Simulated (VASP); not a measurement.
## TiCo: accuracy against cost in the plane-wave cutoff and precision settings

Aim: find what the plane-wave cutoff and precision settings change for TiCo, and what they cost. The atoms are off their equilibrium sites, so that forces can be compared too. The series runs use PBEsol. The plane-wave cutoff tried: ENCUT = 160; ENCUT = 210; ENCUT = 250; ENCUT = 270; ENCUT = 320; ENCUT = 360; ENCUT = 440; ENCUT = 550. The precision settings tried: PREC = Low; PREC = Medium; PREC = Normal; PREC = Single; PREC = Accurate; LREAL = Auto; ADDGRID = .TRUE.; LASPH = .FALSE.. The atoms of the start are displaced at random from the sites of a Pm-3m cell.

Method: PBEsol, spin-polarised from a ferromagnetic start; plane waves and PAW (Ti_sv, Co), in VASP 6.6.1.

### Step 1. The structure

Symmetry: P4mm, No. 99, tetragonal system. That holds within 0.01 Å; VASP, at its tighter tolerance, finds 1 operation. Conventional cell: a = 2.986 Å, b = 2.986 Å, c = 2.986 Å, α = 90.00°, β = 90.00°, γ = 90.00°. Nearest to Ti lie 8 Co at 2.57 to 2.61 Å. Co has 8 Ti at 2.57 to 2.61 Å nearest. Farther neighbours are not listed.

Structure file:

```cif
data_structure
_symmetry_space_group_name_H-M 'P4mm'
_symmetry_Int_Tables_number 99
_cell_length_a 2.9861
_cell_length_b 2.9861
_cell_length_c 2.9861
_cell_angle_alpha 90.000
_cell_angle_beta 90.000
_cell_angle_gamma 90.000
_cell_volume 26.63
loop_
_atom_site_label
_atom_site_type_symbol
_atom_site_symmetry_multiplicity
_atom_site_Wyckoff_symbol
_atom_site_fract_x
_atom_site_fract_y
_atom_site_fract_z
_atom_site_occupancy
Ti1 Ti 1 a 0.00000 0.00000 0.00227 1
Co1 Co 1 b 0.50000 0.50000 0.49145 1
```

### Step 2. Plane-wave cutoff: ENCUT = 160

The basis grows with ENCUT, and energy and stress both move with it. PBEsol restores the gradient expansion of exchange and is tuned for the cells of solids.

INCAR

```
SYSTEM = TiCo
PREC = Accurate
ENCUT = 160
EDIFF = 1E-06
NELM = 100
ISMEAR = -1
SIGMA = 0.05
LREAL = .FALSE.
ALGO = Normal
GGA = PS
NBANDS = 19
ISPIN = 2
MAGMOM = 1 2
LASPH = .TRUE.
LMAXMIX = 4
LORBIT = 11
LWAVE = .FALSE.
LCHARG = .FALSE.
KPAR = 2
ISIF = 2
```

POSCAR

```
TiCo
1.0
    2.9861109900      0.0000000000      0.0000000000
    0.0000000000      2.9861109900      0.0000000000
    0.0000000000      0.0000000000      2.9861109900
Ti Co
1 1
Direct
    0.0055210000      0.0022710000     -0.0033990000
    0.5047930000      0.4914520000      0.4963960000
```

KPOINTS

```
Automatic mesh
0
Gamma
7 7 7
0 0 0
```

PAW data sets: Ti_sv and Co (PBE family, release 64).

Started as:

```bash
$ mpirun -np 2 vasp_std
```

What it wrote:

```text
[banner, memory and clock lines left out]
running    2 mpi-ranks, on    1 nodes
 distrk:  each k-point on    1 cores,    2 groups
 distr:  one band on    1 cores,    1 groups

 POSCAR found type information on POSCAR TiCo
 POSCAR found :  2 types and       2 ions
|                                                                             |
|               ----> ADVICE to this user running VASP <----                  |
|                                                                             |
|     You enforced a specific xc type in the INCAR file but a different       |
|     [... a line on the potential file left out ...]
|     I HOPE YOU KNOW WHAT YOU ARE DOING!                                     |
|                                                                             |

 LDA part: xc-table for (Slater+PW92), standard interpolation
 POSCAR, INCAR and KPOINTS ok, starting setup
 FFT: planning ... GRIDC
 FFT: planning ... GRID_SOFT
 FFT: planning ... GRID
 WAVECAR not read
 entering main loop
       N       E                     dE             d eps       ncg     rms          rms(c)
DAV:   1     0.611718505918E+02    0.61172E+02   -0.50174E+03 14398   0.575E+02
DAV:   2    -0.176273480459E+02   -0.78799E+02   -0.75946E+02 13725   0.172E+02
DAV:   3    -0.192136934172E+02   -0.15863E+01   -0.15791E+01 14659   0.265E+01
DAV:   4    -0.192266153234E+02   -0.12922E-01   -0.12920E-01 13987   0.234E+00
DAV:   5    -0.192267841067E+02   -0.16878E-03   -0.16878E-03 14668   0.239E-01    0.296E+01
DAV:   6    -0.187988933910E+02    0.42789E+00   -0.40043E+01 13456   0.510E+01    0.175E+01
DAV:   7    -0.142622626811E+02    0.45366E+01   -0.19769E+01 14254   0.309E+01    0.120E+01
DAV:   8    -0.137857552471E+02    0.47651E+00   -0.66449E+00 13886   0.139E+01    0.545E+00
DAV:   9    -0.135236718315E+02    0.26208E+00   -0.10544E+00 14372   0.635E+00    0.146E+00
DAV:  10    -0.135223154030E+02    0.13564E-02   -0.21755E-02 14854   0.954E-01    0.541E-01
DAV:  11    -0.135245921761E+02   -0.22768E-02   -0.21147E-02 14411   0.957E-01    0.520E-01
DAV:  12    -0.135225329389E+02    0.20592E-02   -0.81628E-03 14139   0.562E-01    0.668E-02
DAV:  13    -0.135225557408E+02   -0.22802E-04   -0.16060E-04 14360   0.646E-02    0.229E-02
DAV:  14    -0.135225554610E+02    0.27979E-06   -0.22235E-05 14881   0.294E-02    0.123E-02
DAV:  15    -0.135225557504E+02   -0.28944E-06   -0.11885E-06  7547   0.598E-03
   1 F= -.13522556E+02 E0= -.13511545E+02  d E =-.220224E-01  mag=     0.2359
```

It took 31 s on 2 MPI ranks of AMD EPYC 7R43, shared host; peak memory 0.17 GiB.

Lines that name or quote the potential files are left out of all logs, and their timing lines are given in words.

OUTCAR, selected parts (step 2):

```text
ion  position               nearest neighbor table
   1  0.006  0.002  0.997-   2 2.57   2 2.57   2 2.57   2 2.57   2 2.60   2 2.60   2 2.61   2 2.61

  LATTYP: Found a simple cubic cell.
 ALAT       =     2.9861109900

 Subroutine GETGRP returns: Found  1 space group operations
 (whereof  1 operations were pure point group operations)

The static configuration has the point symmetry C_1 .

 Found    172 irreducible k-points:

   k-points           NKPTS =    172   k-points in BZ     NKDIM =    172   number of bands    NBANDS=     19

   dimension x,y,z NGX =    12 NGY =   12 NGZ =   12
   dimension x,y,z NGXF=    24 NGYF=   24 NGZF=   24

   ENCUT  =  160.0 eV  11.76 Ry    3.43 a.u.   3.08  3.08  3.08*2*pi/ulx,y,z

   NELECT =      21.0000    total number of electrons

 k-points in reciprocal lattice and weights: Automatic mesh
   0.00000000  0.00000000  0.00000000       0.003
   0.14285714  0.00000000  0.00000000       0.006
   0.00000000  0.14285714  0.00000000       0.006
   0.00000000  0.00000000  0.14285714       0.006
   0.28571429  0.00000000  0.00000000       0.006
   0.00000000  0.28571429  0.00000000       0.006
   0.00000000  0.00000000  0.28571429       0.006
   0.42857143  0.00000000  0.00000000       0.006
   0.00000000  0.42857143  0.00000000       0.006
[...]
-0.42857143 -0.42857143  0.42857143       0.006
   0.42857143 -0.42857143  0.42857143       0.006

 average (electrostatic) potential at core
       1 -73.1010       2 -79.7103

 E-fermi :   9.5581

 spin component 1
 k-point     1 :       0.0000    0.0000    0.0000
  band No.  band energies     occupation
    ...
      6       5.8418      1.00000
      7       5.8509      1.00000
      8       7.8338      1.00000
      9       7.8375      1.00000
     10       7.8375      1.00000
     11      11.6559      0.00000
     12      11.6787      0.00000
     13      11.9437      0.00000
     14      11.9437      0.00000
     15      11.9474      0.00000
    ...

 k-point     2 :       0.1429    0.0000    0.0000
  band No.  band energies     occupation
    ...
      6       6.1526      1.00000
      7       6.2054      1.00000
      8       7.8775      1.00000
      9       7.8837      1.00000
     10       7.9817      1.00000
     11      10.4630      0.00000
     12      11.3910      0.00000
     13      12.1491      0.00000
     14      12.3245      0.00000
     15      12.3250      0.00000
    ...

 k-point     3 :       0.0000    0.1429    0.0000
  band No.  band energies     occupation
    ...
      6       6.1460      1.00000
      7       6.2048      1.00000
      8       7.8850      1.00000
      9       7.8851      1.00000
     10       7.9783      1.00000
     11      10.4643      0.00000
     12      11.4127      0.00000
     13      12.1527      0.00000
     14      12.3140      0.00000
     15      12.3140      0.00000
    ...

 k-point     4 :       0.0000    0.0000    0.1429
  band No.  band energies     occupation
    ...
      6       6.1527      1.00000
      7       6.2054      1.00000
      8       7.8775      1.00000
      9       7.8837      1.00000
     10       7.9817      1.00000
     11      10.4629      0.00000
     12      11.3909      0.00000
     13      12.1491      0.00000
     14      12.3246      0.00000
     15      12.3251      0.00000
    ...

 k-point     5 :       0.2857    0.0000    0.0000
  band No.  band energies     occupation
    ...
      6       6.3390      1.00000
      7       6.6574      1.00000
      8       7.8640      1.00000
      9       7.8711      1.00000
     10       8.2985      1.00000
     11      10.3570      0.00000
     12      10.6985      0.00000
     13      11.1538      0.00000
     14      11.1747      0.00000
     15      12.3401      0.00000
    ...

 k-point     6 :       0.0000    0.2857    0.0000
  band No.  band energies     occupation
    ...
      6       6.3402      1.00000
      7       6.6521      1.00000
      8       7.8700      1.00000
      9       7.8701      1.00000
     10       8.2965      1.00000
     11      10.3568      0.00000
     12      10.7367      0.00000
     13      11.1452      0.00000
     14      11.1453      0.00000
     15      12.3440      0.00000
    ...

  Total      -48.7330480    -48.7430992    -48.7327083      0.0022918      0.0007798      0.0003523
  in kB    -2932.3534730  -2932.9582732  -2932.3330290      0.1379040      0.0469215      0.0211963
  external PRESSURE =   -2932.5482584 kB  Pullay stress =       0.0000000 kB

  energy-cutoff  :      160.00
  volume of cell :       26.63
      direct lattice vectors                 reciprocal lattice vectors
     2.986110990  0.000000000  0.000000000     0.334883735  0.000000000  0.000000000
     0.000000000  2.986110990  0.000000000     0.000000000  0.334883735  0.000000000
     0.000000000  0.000000000  2.986110990     0.000000000  0.000000000  0.334883735

 POSITION                                       TOTAL-FORCE (eV/Angst)
 -----------------------------------------------------------------------------------
      0.01649      0.00678      2.97596        -0.007148     -0.101367     -0.001947
      1.50737      1.46753      1.48229         0.007148      0.101367      0.001947
 -----------------------------------------------------------------------------------
    total drift:                               -0.000662      0.000001      0.000431

  FREE ENERGIE OF THE ION-ELECTRON SYSTEM (eV)
  ---------------------------------------------------
  free  energy   TOTEN  =       -13.5225557504 eV

  energy  without entropy=      -13.5005333792  energy(sigma->0) =      -13.51154456

 total charge
# of ion       s       p       d       tot
------------------------------------------
    1        2.128   6.248   2.000  10.376
    2        0.555   0.435   7.935   8.925
--------------------------------------------------
tot          2.683   6.683   9.935  19.301

 magnetization (x)
# of ion       s       p       d       tot
------------------------------------------
    1        0.000  -0.000   0.008   0.009
    2        0.013   0.001   0.221   0.235
--------------------------------------------------
tot          0.013   0.001   0.229   0.244

[... 6 further parts left out ...]
```

The magnetic state follows from one typed start and may not be the lowest. The k-mesh is coarse for a metal. The PAW data sets were made with PBE, which is usual practice but a small mismatch for other functionals.

This step gave:

```
SCF cycles                                        : 15
electrons                                         : 21
bands                                             : 19
irreducible k-points                              : 172
symmetry operations                               : 1
free energy (TOTEN)                               : -13.52 eV
energy at zero smearing                           : -13.51 eV
Fermi energy                                      : 9.558 eV
pressure                                          : -293.3 GPa
moment of the cell, from the last line of the log : 0.2359 μB
metallic                                          : yes
```

Spin moment in the PAW sphere by atom:

| atom | spin moment in the PAW sphere (μB) |
| --- | --- |
| Ti1 | 0.009 |
| Co2 | 0.235 |

The series starts at -6.7558 eV an atom and -293.25 GPa, after 15 cycles in 31 s.

### Step 3. Plane-wave cutoff: ENCUT = 210

Edit INCAR of step 2 so:

```diff
@@ -2,3 +2,3 @@
 PREC = Accurate
-ENCUT = 160
+ENCUT = 210
 EDIFF = 1E-06
```

POSCAR is that of step 2.

KPOINTS is that of step 2.

Started as:

```bash
$ mpirun -np 2 vasp_std
```

What it wrote:

```text
[banner, memory and clock lines left out]
running    2 mpi-ranks, on    1 nodes
[...]
[... a notice as in an earlier step ...]

 LDA part: xc-table for (Slater+PW92), standard interpolation
 POSCAR, INCAR and KPOINTS ok, starting setup
[...]
entering main loop
       N       E                     dE             d eps       ncg     rms          rms(c)
DAV:   1     0.901427388890E+02    0.90143E+02   -0.58681E+03 13716   0.746E+02
DAV:   2    -0.157245489552E+02   -0.10587E+03   -0.10184E+03 13385   0.219E+02
DAV:   3    -0.191034799190E+02   -0.33789E+01   -0.33520E+01 14595   0.442E+01
DAV:   4    -0.191636051049E+02   -0.60125E-01   -0.60080E-01 14314   0.560E+00
[...]
DAV:  15    -0.164867000718E+02    0.20569E-04   -0.11580E-04 18995   0.509E-02    0.107E-02
DAV:  16    -0.164867026034E+02   -0.25315E-05   -0.49132E-06 12387   0.176E-02    0.543E-03
DAV:  17    -0.164867030196E+02   -0.41627E-06   -0.13757E-06  7220   0.870E-03
   1 F= -.16486703E+02 E0= -.16480543E+02  d E =-.123196E-01  mag=     0.7860
```

Run time: 47 s. Hardware: 2 MPI ranks; peak memory 0.2 GiB.

From OUTCAR (step 3):

```text
  Total      -10.1125826    -10.1115293    -10.1122962      0.0004123      0.0004810     -0.0001476
  in kB     -608.4919335   -608.4285565   -608.4747048      0.0248091      0.0289432     -0.0088824
  external PRESSURE =    -608.4650649 kB  Pullay stress =       0.0000000 kB

 POSITION                                       TOTAL-FORCE (eV/Angst)
 -----------------------------------------------------------------------------------
      0.01649      0.00678      2.97596        -0.003671     -0.061887     -0.001519
      1.50737      1.46753      1.48229         0.003671      0.061887      0.001519
 -----------------------------------------------------------------------------------
    total drift:                                0.002954     -0.000649     -0.001936

  FREE ENERGIE OF THE ION-ELECTRON SYSTEM (eV)
  ---------------------------------------------------
  free  energy   TOTEN  =       -16.4867030196 eV

  energy  without entropy=      -16.4743833727  energy(sigma->0) =      -16.48054320

 magnetization (x)
# of ion       s       p       d       tot
------------------------------------------
    1       -0.002  -0.011  -0.011  -0.024
    2        0.025  -0.002   0.834   0.857
--------------------------------------------------
tot          0.024  -0.013   0.822   0.833

[... 1 part as in an earlier step ...]

[... 2 further parts left out ...]
[key lines of the parts left out:]
E-fermi :   9.7004
```

Against the run before the energy moves by -1484.50 meV an atom and the pressure by +232.41 GPa, after 17 cycles in 47 s.

### Step 4. Plane-wave cutoff: ENCUT = 250

Edit INCAR of step 3 so:

```diff
@@ -2,3 +2,3 @@
 PREC = Accurate
-ENCUT = 210
+ENCUT = 250
 EDIFF = 1E-06
```

POSCAR is that of step 3.

KPOINTS is that of step 3.

Started as:

```bash
$ mpirun -np 2 vasp_std
```

What it wrote:

```text
[... set-up lines as in an earlier step ...]
 entering main loop
       N       E                     dE             d eps       ncg     rms          rms(c)
DAV:   1     0.107172790306E+03    0.10717E+03   -0.64930E+03 13460   0.864E+02
DAV:   2    -0.144030798289E+02   -0.12158E+03   -0.11713E+03 13349   0.246E+02
DAV:   3    -0.190214738843E+02   -0.46184E+01   -0.45747E+01 14640   0.554E+01
DAV:   4    -0.191314272684E+02   -0.10995E+00   -0.10982E+00 14792   0.802E+00
[...]
DAV:  15    -0.168446237249E+02   -0.65147E-05   -0.37468E-05 17120   0.399E-02    0.901E-03
DAV:  16    -0.168446252294E+02   -0.15045E-05   -0.17320E-06  9400   0.111E-02    0.595E-03
DAV:  17    -0.168446255546E+02   -0.32514E-06   -0.16126E-06  7223   0.107E-02
   1 F= -.16844626E+02 E0= -.16838497E+02  d E =-.122572E-01  mag=     0.7987
```

The job ended after 60 s (2 MPI ranks; peak memory 0.22 GiB; 1.8 min of CPU time).

OUTCAR, selected parts (step 4):

```text
  Total       -2.6021456     -2.6042978     -2.6024956      0.0000632      0.0000430     -0.0000342
  in kB     -156.5756910   -156.7051959   -156.5967518      0.0038034      0.0025848     -0.0020566
  external PRESSURE =    -156.6258796 kB  Pullay stress =       0.0000000 kB

 POSITION                                       TOTAL-FORCE (eV/Angst)
 -----------------------------------------------------------------------------------
      0.01649      0.00678      2.97596        -0.009780     -0.148520     -0.002978
      1.50737      1.46753      1.48229         0.009780      0.148520      0.002978
 -----------------------------------------------------------------------------------
    total drift:                               -0.000125      0.000135      0.000158

  FREE ENERGIE OF THE ION-ELECTRON SYSTEM (eV)
  ---------------------------------------------------
  free  energy   TOTEN  =       -16.8446255546 eV

  energy  without entropy=      -16.8323683255  energy(sigma->0) =      -16.83849694

 magnetization (x)
# of ion       s       p       d       tot
------------------------------------------
    1       -0.002  -0.010  -0.020  -0.032
    2        0.027  -0.001   0.846   0.871
--------------------------------------------------
tot          0.025  -0.012   0.826   0.839

[... 1 part as in an earlier step ...]

[... 2 further parts left out ...]
[key lines of the parts left out:]
E-fermi :   9.7573
```

Against the run before the energy moves by -178.98 meV an atom and the pressure by +45.18 GPa, after 17 cycles in 60 s.

### Step 5. Plane-wave cutoff: ENCUT = 270

Edit INCAR of step 4 so:

```diff
@@ -2,3 +2,3 @@
 PREC = Accurate
-ENCUT = 250
+ENCUT = 270
 EDIFF = 1E-06
```

POSCAR is that of step 4.

KPOINTS is that of step 4.

Started as:

```bash
$ mpirun -np 2 vasp_std
```

What it wrote:

```text
[... set-up lines as in an earlier step ...]
 entering main loop
       N       E                     dE             d eps       ncg     rms          rms(c)
DAV:   1     0.113592777922E+03    0.11359E+03   -0.67941E+03 13441   0.915E+02
DAV:   2    -0.138267356713E+02   -0.12742E+03   -0.12278E+03 13331   0.257E+02
DAV:   3    -0.189734556700E+02   -0.51467E+01   -0.50939E+01 14671   0.597E+01
DAV:   4    -0.191155668119E+02   -0.14211E+00   -0.14188E+00 15097   0.921E+00
[...]
DAV:  14    -0.168701433153E+02    0.68586E-04   -0.22564E-04 17828   0.947E-02    0.271E-02
DAV:  15    -0.168701459538E+02   -0.26385E-05   -0.30050E-05 17172   0.374E-02    0.625E-03
DAV:  16    -0.168701465940E+02   -0.64025E-06   -0.12304E-06  8475   0.863E-03
   1 F= -.16870147E+02 E0= -.16864125E+02  d E =-.120437E-01  mag=     0.8018
```

The job ended after 57 s (2 MPI ranks; peak memory 0.24 GiB; 1.7 min of CPU time).

Parts of OUTCAR (step 5):

```text
  Total       -1.6557874     -1.6586587     -1.6561290      0.0001493      0.0000644     -0.0000354
  in kB      -99.6316514    -99.8044207    -99.6522024      0.0089806      0.0038776     -0.0021273
  external PRESSURE =     -99.6960915 kB  Pullay stress =       0.0000000 kB

 POSITION                                       TOTAL-FORCE (eV/Angst)
 -----------------------------------------------------------------------------------
      0.01649      0.00678      2.97596        -0.009787     -0.148608     -0.002984
      1.50737      1.46753      1.48229         0.009787      0.148608      0.002984
 -----------------------------------------------------------------------------------
    total drift:                               -0.000129      0.000127      0.000160

  FREE ENERGIE OF THE ION-ELECTRON SYSTEM (eV)
  ---------------------------------------------------
  free  energy   TOTEN  =       -16.8701465940 eV

  energy  without entropy=      -16.8581029099  energy(sigma->0) =      -16.86412475

 magnetization (x)
# of ion       s       p       d       tot
------------------------------------------
    1       -0.002  -0.011  -0.022  -0.035
    2        0.027  -0.001   0.852   0.877
--------------------------------------------------
tot          0.024  -0.012   0.830   0.842

[... 1 part as in an earlier step ...]

[... 2 further parts left out ...]
[key lines of the parts left out:]
E-fermi :   9.7681
```

Against the run before the energy moves by -12.81 meV an atom and the pressure by +5.69 GPa, after 16 cycles in 57 s.

(Continued in part 2 of 3.)

[Lines on the potential files, build, host, timing and source positions are cut from VASP's logs without a mark.]

[Logs are printed without paths, hosts, clocks, repeated set-up lines and the standing remarks that a program may print on its own settings, such as how far it seeks lower states.]

[Hosts, paths, dates, database ids (printed as entryN), source tags and the programs' standing remarks are cut or masked in the printed files.]

[A measured line is paired with the nearest computed mode of its activity, which favours agreement.]

[In band tables of VASP the shares of atoms and orbitals are scaled to a sum of 1 inside the atoms' spheres.]
